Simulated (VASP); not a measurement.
# C₂H₄BrCl: constrained RPA: how the levels kept from screening move one pair's Coulomb integrals

C₂H₄BrCl, molecule in box, 8 atoms in the cell. PBE, constrained RPA for the effective Coulomb interaction; PAW potentials C_GW, Cl_GW, Br_GW, H_GW (PBE set).

Room added around the molecule (Å): 8; Target states: HOMO and LUMO; Empty bands asked for: 367; Cutoff of the response function (eV): 80.

## Input

INCAR.step1:
```
SYSTEM = H4C2BrCl
ENCUT    = 420            ! plane-wave cutoff, eV
PREC     = Accurate       ! precision mode
ISMEAR   = -1             ! smearing method
SIGMA    = 0.02           ! smearing width, eV
LASPH    = .TRUE.         ! aspherical terms in the spheres
EDIFF    = 1E-7           ! SCF threshold, eV
GGA      = PE             ! functional
ALGO     = Normal         ! electronic algorithm
NELM     = 150            ! most SCF steps
LWAVE    = .TRUE.         ! write WAVECAR
LCHARG   = .FALSE.        ! write CHGCAR
```

INCAR.step2, as INCAR.step1 but for:
```
- NELM = 150
+ NELM = 40
+ NELMIN = 12
+ NBANDS = 380
+ LOPTICS = .TRUE.
```

INCAR.step3:
```
SYSTEM = H4C2BrCl
ENCUT    = 420            ! plane-wave cutoff, eV
PREC     = Accurate       ! precision mode
ISMEAR   = -1             ! smearing method
SIGMA    = 0.02           ! smearing width, eV
LASPH    = .TRUE.         ! aspherical terms in the spheres
GGA      = PE             ! functional
ALGO     = CRPA           ! electronic algorithm
NBANDS   = 380            ! bands
ENCUTGW  = 80             ! cutoff of the response function
PRECFOCK = Fast         
LOCALIZED_BASIS= BLOCH        
LWAVE    = .FALSE.        ! write WAVECAR
LCHARG   = .FALSE.        ! write CHGCAR
NTARGET_STATES= 13 14         
```

INCAR.step4, as INCAR.step3 but for:
```
+ NCRPA_BANDS = 13 14
```

INCAR.step5 to INCAR.step6 change the same tag again: NCRPA_BANDS = 12 13 14 15, 11 12 13 14 15 16.

KPOINTS:
```
k-points
0
Gamma
  1 1 1
```

POSCAR:
```
H4C2BrCl
1.0
   10.9900000000      0.0000000000      0.0000000000
    0.0000000000     10.9600000000      0.0000000000
    0.0000000000      0.0000000000     10.1400000000
C Cl Br H
2 1 1 4
Direct
    0.5320837100      0.5847399600      0.4963362900
    0.5087079100      0.4499133200      0.5055374700
    0.6360691500      0.3650228100      0.4507544300
    0.3639308500      0.4056341200      0.4055473300
    0.5491082700      0.6114917900      0.3944625300
    0.4533939900      0.6349771900      0.5332002000
    0.6116287600      0.6079881400      0.5558234700
    0.4897816200      0.4198859500      0.6055374700
```

Commands (each step's output is kept before the next begins):
```
cat potpaw_PBE.64/C_GW/POTCAR potpaw_PBE.64/Cl_GW/POTCAR potpaw_PBE.64/Br_GW/POTCAR potpaw_PBE.64/H_GW/POTCAR > POTCAR
cp INCAR.step1 INCAR
mpirun -np 4 vasp_std > vasp.out
cp INCAR.step2 INCAR
mpirun -np 4 vasp_std > vasp.out
cp INCAR.step3 INCAR
mpirun -np 4 vasp_std > vasp.out
rm WFULL*.tmp
cp INCAR.step4 INCAR
mpirun -np 4 vasp_std > vasp.out
rm WFULL*.tmp
cp INCAR.step5 INCAR
mpirun -np 4 vasp_std > vasp.out
rm WFULL*.tmp
cp INCAR.step6 INCAR
mpirun -np 4 vasp_std > vasp.out
```

## Result

- Smallest screened Coulomb mean in the table (eV): 6.61
- Largest (eV): 6.64

The same integrals with different levels kept from screening:

| Transitions left out of the screening | Number of target states | Screened Coulomb mean (eV) | Screened exchange between states (eV) | Bare exchange between states (eV) |
|---|---|---|---|---|
| nothing | 2 | 6.61 | 0.24 | 0.41 |
| HOMO and LUMO (bands 13 to 14) | 2 | 6.62 | 0.28 | 0.41 |
| HOMO-1 to LUMO+1 (bands 12 to 15) | 2 | 6.63 | 0.28 | 0.41 |
| HOMO-2 to LUMO+2 (bands 11 to 16) | 2 | 6.64 | 0.28 | 0.41 |

Target levels:

| Band | Energy (eV) | Occupation |
|---|---|---|
| 13 | -6.38 | 1.00 |
| 14 | -1.26 | 0.00 |

Limits: another level lies only 0.06 eV from the targets, so small changes of the settings can swap it in.

VASP 6.6.1 took 255 s on 4 cores (Intel Xeon Platinum 8488C (Sapphire Rapids)), a shared host.
